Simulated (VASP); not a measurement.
# LiLaO2 (R-3m) in VASP: a series of runs

The runs below take LiLaO2 through single point, with PBE, PBE-based screened hybrid.

All numbers are computed with VASP 6.6.1; they aren't measurements. Logs are shortened: lines on timing, memory, paths and dates and some standing lists are left out, and cuts for length are marked.

## (1) The structure

Symmetry: R-3m, No. 166, trigonal system. The conventional cell has a = 3.631 Å, b = 3.631 Å, c = 15.116 Å, α = 90.00°, β = 90.00°, γ = 120.00°. Li (site symmetry -3m) is surrounded by 6 O at 2.46 Å. Around La (site symmetry -3m) lie 6 O at 2.43 Å. O (site symmetry 3m) has 3 La at 2.43 Å and 3 Li at 2.46 Å as nearest neighbours.

The cell was built by a generator and needn't be a form met in nature.

## (2) Single point, PBE

Input file INCAR:

```
SYSTEM = LiLaO2
ALGO = Normal ; EDIFF = 1E-7
ENCUT = 520 ; GGA = PE
ISIF = 2 ; ISMEAR = 0
LASPH = .True. ; LCHARG = .False.
LREAL = .False. ; LWAVE = .False.
NBANDS = 21 ; NELM = 100
PREC = Accurate ; SIGMA = 0.01
```

Input file KPOINTS:

```
k-points
0
Gamma
  6 6 6
  0 0 0
```

Input file POSCAR:

```
LiLaO2
1.0
    1.8155160982      1.0481887080      5.0388302373
   -1.8155160982      1.0481887080      5.0388302373
    0.0000000000     -2.0963774160      5.0388302373
Li La O
1 1 2
Direct
    1.0000000000      0.0000000000      0.0000000000
    0.5000000000      0.5000000000      0.5000000000
    0.2476386855      0.2476386855      0.2476386855
    0.7523613145      0.7523613145      0.7523613145
```

Potentials or basis: VASP PAW PBE potentials, release 64 (Li_sv, La, O).

Command:

```bash
$ cat potpaw_PBE.64/Li_sv/POTCAR potpaw_PBE.64/La/POTCAR potpaw_PBE.64/O/POTCAR > POTCAR
$ mpirun -np 1 vasp_std > vasp.out
```

OUTCAR:

```text
SYSTEM = LiLaO2
   EDIFF = 1E-7
   ENCUT = 520
   GGA = PE
   ISIF = 2
   ISMEAR = 0
   LASPH = .True.
   LREAL = .False.
   NELM = 100
   PREC = Accurate

 ion  position               nearest neighbor table
   1  0.000  0.000  0.000-
   2  0.500  0.500  0.500-   3 2.43   4 2.43   3 2.43   3 2.43   4 2.43   4 2.43
   3  0.248  0.248  0.248-   2 2.43   2 2.43   2 2.43
   4  0.752  0.752  0.752-   2 2.43   2 2.43   2 2.43

  LATTYP: Found a trigonal (rhomboedric) cell.
 ALAT       =     5.4575276848
 COS(alpha) =     0.7786710065

  Lattice vectors:

 A1 = (   1.8155160982,   1.0481887080,   5.0388302373)
 A2 = (  -1.8155160982,   1.0481887080,   5.0388302373)
 A3 = (   0.0000000000,  -2.0963774160,   5.0388302373)

Analysis of symmetry for initial positions (statically):
=====================================================================
 Subroutine PRICEL returns:
 Original cell was already a primitive cell.

 Routine SETGRP: Setting up the symmetry group for a
 trigonal (rhombohedral) supercell.

 Subroutine GETGRP returns: Found 12 space group operations
 (whereof 12 operations were pure point group operations)
 out of a pool of 12 trial point group operations.

The static configuration has the point symmetry D_3d.

Analysis of symmetry for dynamics (positions and initial velocities):
=====================================================================
 Subroutine PRICEL returns:
 Original cell was already a primitive cell.

 Routine SETGRP: Setting up the symmetry group for a
 trigonal (rhombohedral) supercell.

 Subroutine GETGRP returns: Found 12 space group operations
 (whereof 12 operations were pure point group operations)
 out of a pool of 12 trial point group operations.

The dynamic configuration has the point symmetry D_3d.

 Subroutine INISYM returns: Found 12 space group operations
 (whereof 12 operations are pure point group operations),
 and found     1 'primitive' translations

----------------------------------------------------------------------------------------

                                     Primitive cell

  volume of cell :      57.5335

[... 88 lines left out ...]
   LSORBIT =      F    spin-orbit coupling
   LASPH  =      T    aspherical Exc in radial PAW
   ENCUT  =  520.0 eV  38.22 Ry    6.18 a.u.  10.15 10.15 10.15*2*pi/ulx,y,z
   NELM   =    100;   NELMIN=  2; NELMDL= -5     # of ELM steps
   EDIFF  = 0.1E-06   stopping-criterion for ELM
   LREAL  =      F    real-space projection
   EDIFFG = 0.1E-05   stopping-criterion for IOM
   NSW    =      0    number of steps for IOM
   IBRION =     -1    ionic relax: 0-MD 1-quasi-New 2-CG
   NFREE  =      0    steps in history (QN), initial steepest desc. (CG)
   ISIF   =      2    stress and relaxation
   ISYM   =      2    0-nonsym 1-usesym 2-fastsym
   POTIM  = 0.5000    time-step for ionic-motion
   TEBEG  =    0.0;   TEEND  =   0.0 temperature during run
   PSTRESS=    0.0 pullay stress
   NELECT =      26.0000    total number of electrons
   NUPDOWN=      -1.0000    fix difference up-down
   EMIN   =  10.00;   EMAX   =-10.00  energy-range for DOS
   EFERMI =   0.00;   METHOD = LEGACY
   ISMEAR =     0;   SIGMA  =   0.01  broadening in eV -4-tet -1-fermi 0-gaus
   EFERMI_NEDOS =   21; number of points for ismear=-14 and -15
   IALGO  =     38    algorithm
   IMIX   =      4    mixing-type and parameters
     AMIX     =   0.40;   BMIX     =  1.00
     AMIX_MAG =   1.60;   BMIX_MAG =  1.00
  volume/ion in A,a.u.               =      14.38        97.06
  Fermi-wavevector in a.u.,A,eV,Ry     =   1.256297  2.374058 21.473843  1.578283
  Thomas-Fermi vector in A             =   2.390012
   LORBIT       =      0    0 simple, 1 ext, 2 COOP (PROOUT), +10 PAW based schemes
   GGA     = PE    functional components
   LHFCALC =     F    Hartree Fock is set to
   AEXX    =    0.0000 exact exchange contribution
   IVDW    =     0    specifies the selected vdW correction
   LEPSILON=     F    determine dielectric tensor
   LRPA    =     F    only Hartree local field effects (RPA)
 non-spin polarized calculation
 Gauss-broadening in eV      SIGMA  =   0.01
  energy-cutoff  :      520.00
  volume of cell :       57.53
 maximum number of plane-waves:      1572
 NGX is ok and might be reduce to    42
   NGX = 21   NGY = 21   NGZ = 21

 number of electron      25.9999996 magnetization

 Free energy of the ion-electron system (eV)
  ---------------------------------------------------
  ext. energy  EPLUGINS =         0.00000000
  ---------------------------------------------------
  free energy    TOTEN  =       -27.32971267 eV

  energy without entropy =      -27.32971267  energy(sigma->0) =      -27.32971267

 E-fermi :   4.5442     XC(G=0):  -9.9365

 val. band max:        4.4092433352   @ k =   0.5000   0.0000   0.0000
 cond. band min:       8.4583932954   @ k =   0.5000   0.5000   0.0000
 fundamental gap:      4.0491499602
 Fermi energy:         4.5441731899

 k-point     1 :       0.0000    0.0000    0.0000
  band No.  band energies     occupation
      1     -40.1970      2.00000
      2     -25.3720      2.00000
      3     -12.2462      2.00000
      4     -11.1208      2.00000
      5      -8.4676      2.00000
      6      -8.4676      2.00000
[... 565 lines left out ...]
     20      10.3057      0.00000
     21      10.5778      0.00000

 [... further k-points ...]

------------------------ aborting loop because EDIFF is reached ----------------------------------------

  FORCE on cell =-STRESS in cart. coord.  units (eV):
  Direction    XX          YY          ZZ          XY          YZ          ZX
  --------------------------------------------------------------------------------------
  -------------------------------------------------------------------------------------
  Total        0.2962732      0.2962732      0.3243219     -0.0000000      0.0000000      0.0000000
  in kB        8.2505415      8.2505415      9.0316328     -0.0000000      0.0000000      0.0000000
  external PRESSURE =       8.5109052 kB  Pullay stress =       0.0000000 kB

 VOLUME and BASIS-vectors are now :
 -----------------------------------------------------------------------------
  energy-cutoff  :      520.00
  volume of cell :       57.53
      direct lattice vectors                 reciprocal lattice vectors
     1.815516098  1.048188708  5.038830237     0.275403782  0.159004448  0.066152920
    -1.815516098  1.048188708  5.038830237    -0.275403782  0.159004448  0.066152920
     0.000000000 -2.096377416  5.038830237     0.000000000 -0.318008896  0.066152920

 POSITION                                       TOTAL-FORCE (eV/Angst)
 -----------------------------------------------------------------------------------
      0.00000      0.00000      0.00000         0.000000     -0.000000      0.000000
      0.00000      0.00000      7.55825        -0.000000      0.000000      0.000000
      0.00000      0.00000      3.74343        -0.000000      0.000000     -0.007723
      0.00000      0.00000     11.37306        -0.000000     -0.000000      0.007723
 -----------------------------------------------------------------------------------
    total drift:                               -0.000000     -0.000000      0.000000

  FREE ENERGIE OF THE ION-ELECTRON SYSTEM (eV)
  ---------------------------------------------------
  free  energy   TOTEN  =       -27.3297126702 eV

  energy  without entropy=      -27.3297126702  energy(sigma->0) =      -27.32971267
```

OSZICAR:

```text
N       E                     dE             d eps       ncg     rms          rms(c)
DAV:   1     0.236809289721E+03    0.23681E+03   -0.10592E+04  1488   0.177E+03
DAV:   2     0.153594352634E+02   -0.22145E+03   -0.19104E+03  1754   0.298E+02
DAV:   3    -0.284273458460E+02   -0.43787E+02   -0.40763E+02  1907   0.148E+02
DAV:   4    -0.307324835758E+02   -0.23051E+01   -0.23008E+01  2389   0.333E+01
DAV:   5    -0.308133113512E+02   -0.80828E-01   -0.80792E-01  2037   0.545E+00    0.116E+01
DAV:   6    -0.276148098997E+02    0.31985E+01   -0.30618E+01  2144   0.293E+01    0.638E+00
DAV:   7    -0.273315936165E+02    0.28322E+00   -0.27979E+00  2507   0.151E+01    0.270E+00
DAV:   8    -0.273218300807E+02    0.97635E-02   -0.31179E-01  2222   0.433E+00    0.642E-01
DAV:   9    -0.273286051749E+02   -0.67751E-02   -0.54398E-02  2583   0.158E+00    0.272E-01
DAV:  10    -0.273295058023E+02   -0.90063E-03   -0.53095E-03  2171   0.499E-01    0.729E-02
DAV:  11    -0.273296857055E+02   -0.17990E-03   -0.53785E-04  2069   0.189E-01    0.320E-02
DAV:  12    -0.273297121028E+02   -0.26397E-04   -0.78531E-05  2136   0.582E-02    0.863E-03
DAV:  13    -0.273297124671E+02   -0.36429E-06   -0.92472E-06  2301   0.217E-02    0.290E-03
DAV:  14    -0.273297126829E+02   -0.21577E-06   -0.76788E-07  2080   0.642E-03    0.927E-04
DAV:  15    -0.273297126702E+02    0.12738E-07   -0.12824E-07  1761   0.288E-03
   1 F= -.27329713E+02 E0= -.27329713E+02  d E =-.670122E-83
```

Run time: 98 s. Hardware: 1 thread of Intel Xeon Platinum 8488C (Sapphire Rapids), shared host; peak memory 0.29 GiB.

What came out:

```yaml
Free_energy: -27.3297 eV
Largest_force: 0.008 eV/Å
Band_gap_on_the_k_mesh: 4.05 eV, indirect (least direct gap 4.39 eV)
```

Forces on the atoms (eV/Å):
```
Li   0.000  0.000  0.000
La   0.000  0.000  0.000
O    0.000  0.000 -0.008
O    0.000  0.000  0.008
```

Caveat: the cutoff is under 1.25 times the usual one of these potentials, so pressure, stress and relaxed cells hold a basis-set (Pulay) error; spin-orbit coupling is left out, which moves the levels of the heavy elements. A k mesh can miss the band edges.

## (3) Single point, PBE-based screened hybrid

POSCAR is that of step 2.

Input file INCAR.step1:

```
  PREC = Accurate
  ENCUT = 520
  EDIFF = 1E-5
  ISMEAR = 0
  SIGMA = 0.01
  LREAL = False
  LASPH = True
  NELM = 100
  ALGO = Normal
  ISIF = 2
  LWAVE = True
  NBANDS = 21
  GGA = PE
```

Input file INCAR.step2:

```
  PREC = Accurate
  ENCUT = 520
  EDIFF = 1E-6
  ISMEAR = 0
  SIGMA = 0.01
  LREAL = False
  LASPH = True
  NELM = 100
  ALGO = Normal
  ISIF = 2
  LWAVE = False
  LCHARG = True
  GGA = PE
  LHFCALC = True
  AEXX = 0.1
  HFSCREEN = 0.2078
  PRECFOCK = Normal
  LELF = True
  LVHAR = True
  NBANDS = 21
  ISTART = 1
```

Input file KPOINTS:

```
regular mesh
0
Gamma
  4 4 4
```

Potentials or basis: VASP PAW PBE potentials, release 64 (Li_sv, La, O).

Command:

```bash
$ cat potpaw_PBE.64/Li_sv/POTCAR potpaw_PBE.64/La/POTCAR potpaw_PBE.64/O/POTCAR > POTCAR
$ cp INCAR.step1 INCAR
$ mpirun -np 1 vasp_std > vasp.out
$ cp INCAR.step2 INCAR
$ mpirun -np 1 vasp_std > vasp.out
```

Run time: 46 min. Hardware: 1 thread of Intel Xeon Platinum 8488C (Sapphire Rapids), shared host; peak memory 0.41 GiB.

It converged, with:

```
Free energy            : -29.1086 eV
Largest force          : 0.077 eV/Å
Band gap on the k mesh : 4.57 eV, indirect (least direct gap 4.99 eV)
```

Forces on the atoms (eV/Å):
```
Li   0.000  0.000  0.000
La   0.000  0.000  0.000
O    0.000  0.000 -0.077
O    0.000  0.000  0.077
```

Levels at points of the mesh, in eV from the valence-band top:
| k point | band 11 | band 12 | band 13 | band 14 | band 15 | band 16 |
| --- | --- | --- | --- | --- | --- | --- |
| (0.00, 0.00, 0.00) | -0.68 | -0.68 | -0.52 | 5.08 | 5.84 | 6.40 |
| (0.50, 0.00, 0.00) | -1.17 | -0.26 | 0.00 | 4.99 | 6.24 | 6.38 |
| (0.50, 0.50, 0.00) | -0.94 | -0.65 | -0.59 | 4.57 | 6.18 | 6.33 |
| (0.50, 0.50, 0.50) | -1.74 | -0.77 | -0.77 | 5.88 | 6.01 | 6.43 |

Caveat: the k mesh is coarse (spacing up to 0.51 Å⁻¹), so the values aren't converged; the cutoff is under 1.25 times the usual one of these potentials, so pressure, stress and relaxed cells hold a basis-set (Pulay) error; the PAW data sets were made with another functional, which shifts forces and pressure a little; spin-orbit coupling is left out, which moves the levels of the heavy elements. A k mesh can miss the band edges.
